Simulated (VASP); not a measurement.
## VASP 6.6.1 run: BeTe

INCAR

```
LREAL = .FALSE.
ENCUT = 520
SIGMA = 0.02
PREC = Accurate
LASPH = .TRUE.
NELM = 68
ISIF = 2
GGA = XX
NBANDS = 11
LCHARG = .FALSE.
LWAVE = .FALSE.
ISMEAR = -1
IBRION = -1
EDIFF = 1E-7
NSW = 0
```

KPOINTS

```
KPOINTS created by Atomic Simulation Environment
0
Gamma
8 8 8
0 0 0
```

POSCAR

```
Be Te
 1.0000000000000000
     0.0000000000000000    2.8003373892000001    2.8497558482000001
     2.8003373892000001    0.0000000000000000    2.8497558482000001
     2.8003373892000001    2.8003373892000001    0.0000000000000000
 Be  Te
   1   1
Cartesian
  0.0000000000000000  0.0000000000000000  0.0000000000000000
  1.4001686946000000  1.4001686946000000  1.4248779241000000
```

The recommended PBE PAW datasets give the neutral cell 8 valence electrons.

Command

```
mpirun -np 1 vasp_std
```

Standard output (part)

```
POSCAR found type information on POSCAR BeTe
 POSCAR found :  2 types and       2 ions
|     EEEEEEE  RRRRRR   RRRRRR   OOOOOOO  RRRRRR      ###     ###     ###     |
|     E        R     R  R     R  O     O  R     R     ###     ###     ###     |
|     E        R     R  R     R  O     O  R     R     ###     ###     ###     |
|     EEEEE    RRRRRR   RRRRRR   O     O  RRRRRR       #       #       #      |
|     E        R    R   R    R   O     O  R    R      ###     ###     ###     |
|     EEEEEEE  R     R  R     R  OOOOOOO  R     R     ###     ###     ###     |
|     Error: One of the selected functionals does not exist.                  |
|       ---->  I REFUSE TO CONTINUE WITH THIS SICK JOB ... BYE!!! <----       |
```

VASP stopped before the first electronic step.

Q: Why shouldn't this run be trusted?

A: Unknown functional word. VASP stopped before the first electronic step.

Cost: the VASP run behind this (2 atoms in its input) lasted 0.8 s of wall time on one MPI rank of Intel Xeon Platinum 8488C. The host was shared with other jobs.
